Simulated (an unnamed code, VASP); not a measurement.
This is a calculation of CsRe for the unnamed code.

Contents of input.yaml:

```yaml
crystal:
  lattice:
    - [0.0, 3.42230239, 3.42230239]
    - [3.42230239, 0.0, 3.42230239]
    - [3.42230239, 3.42230239, 0.0]
  atoms:
    - { symbol: Cs, position: [0.25, 0.25, 0.25] }
    - { symbol: Re, position: [0.5, 0.5, 0.5] }
hamiltonian:
  xc: pbesol
  pseudopotentials: { kind: paw }
kpoints:
  mp_grid: { grid: [7, 7, 7] }
  band_path:
    path:
      - [[0.0, 0.0, 0.0], [0.5, 0.0, 0.5], [0.5, 0.25, 0.75], [0.375, 0.375, 0.75], [0.0, 0.0, 0.0], [0.5, 0.5, 0.5], [0.625, 0.25, 0.625], [0.5, 0.25, 0.75], [0.5, 0.5, 0.5], [0.375, 0.375, 0.75]]
      - [[0.625, 0.25, 0.625], [0.5, 0.0, 0.5]]
    npoints: 14
scf:
  occupations: { method: fermi_dirac, width: 0.05 }
  n_extra_bands: 6
output:
  forces: true
  stress: true
  eigenvalues: true
  fatbands: false
```

Potentials or basis: unnamed-code PAW.

Run with:

```bash
$ dft run input.yaml --threads 2 --pin off --max-ram 5632MiB --backend cpu --events-out ev --progress --plain --runs-dir out
```

Set up the same calculation for VASP 6.6.1. Potentials there: VASP PAW PBE potentials, release 64 (Cs_sv, Re).

As run (the cutoff follows the program's own potentials):

The input INCAR:

```
  ALGO = Normal
  EDIFF = 1E-7
  ENCUT = 520
  GGA = PS
  ISIF = 2
  ISMEAR = -1
  LASPH = T
  LCHARG = F
  LMAXMIX = 4
  LREAL = F
  LWAVE = F
  NBANDS = 15
  NELM = 100
  PREC = Accurate
  SIGMA = 0.05
```

File KPOINTS:

```
k-points
0
Gamma
  7 7 7
```

Contents of POSCAR:

```
CsRe
1.0
    0.0000000000      3.4223023900      3.4223023900
    3.4223023900      0.0000000000      3.4223023900
    3.4223023900      3.4223023900      0.0000000000
Cs Re
1 1
Direct
    0.2500000000      0.2500000000      0.2500000000
    0.5000000000      0.5000000000      0.5000000000
```

The input KPOINTS_OPT:

```
path GXWKGLUWLK,UX
10
line-mode
reciprocal
 0.0000000000  0.0000000000  0.0000000000  G
 0.5000000000  0.0000000000  0.5000000000  X

 0.5000000000  0.0000000000  0.5000000000  X
 0.5000000000  0.2500000000  0.7500000000  W

 0.5000000000  0.2500000000  0.7500000000  W
 0.3750000000  0.3750000000  0.7500000000  K

 0.3750000000  0.3750000000  0.7500000000  K
 0.0000000000  0.0000000000  0.0000000000  G

 0.0000000000  0.0000000000  0.0000000000  G
 0.5000000000  0.5000000000  0.5000000000  L

 0.5000000000  0.5000000000  0.5000000000  L
 0.6250000000  0.2500000000  0.6250000000  U

 0.6250000000  0.2500000000  0.6250000000  U
 0.5000000000  0.2500000000  0.7500000000  W

 0.5000000000  0.2500000000  0.7500000000  W
 0.5000000000  0.5000000000  0.5000000000  L

 0.5000000000  0.5000000000  0.5000000000  L
 0.3750000000  0.3750000000  0.7500000000  K

 0.6250000000  0.2500000000  0.6250000000  U
 0.5000000000  0.0000000000  0.5000000000  X
```

Potentials or basis: VASP PAW PBE potentials, release 64 (Cs_sv, Re).

Run with:

```console
$ cat potpaw_PBE.64/Cs_sv/POTCAR potpaw_PBE.64/Re/POTCAR > POTCAR
$ mpirun -np 1 vasp_std > vasp.out
```

Both were run:

|  | VASP | unnamed code | unnamed code less VASP |
| --- | --- | --- | --- |
| gap on the k mesh at the Fermi level (eV) | none | none | - |
| pressure (GPa) | -3.0 | -3.7 | -0.69 |

A gap of «none» marks a metal or a gap that the smearing closes. The two sets of potentials don't hold the same shells in valence.

Caveats: spin-orbit coupling is left out, which moves the levels of the heavy elements; the PAW data sets were made with another functional, which shifts forces and pressure a little (VASP); the PAW data sets come from PBE, with cores solved anew for the run's functional, which leaves a small shift of forces and pressure (unnamed code).

How long it took:

|  | unnamed code | VASP |
| --- | --- | --- |
| wall time | 5.3 s | not given |
| run on | 2 threads | 1 core |
| processor | Arm Neoverse V2 | Intel Xeon Platinum 8259CL (Skylake/Cascade Lake) |
| launch command | `dft run input.yaml --threads 2 --pin off --max-ram 5632MiB --backend cpu --events-out ev --progress --plain --runs-dir out` | `mpirun -np 1 vasp_std > vasp.out` |

Each time is that of a single run on a host shared with other jobs, which can slow it. A time includes anything else that the run computed. The unnamed code was a development build.
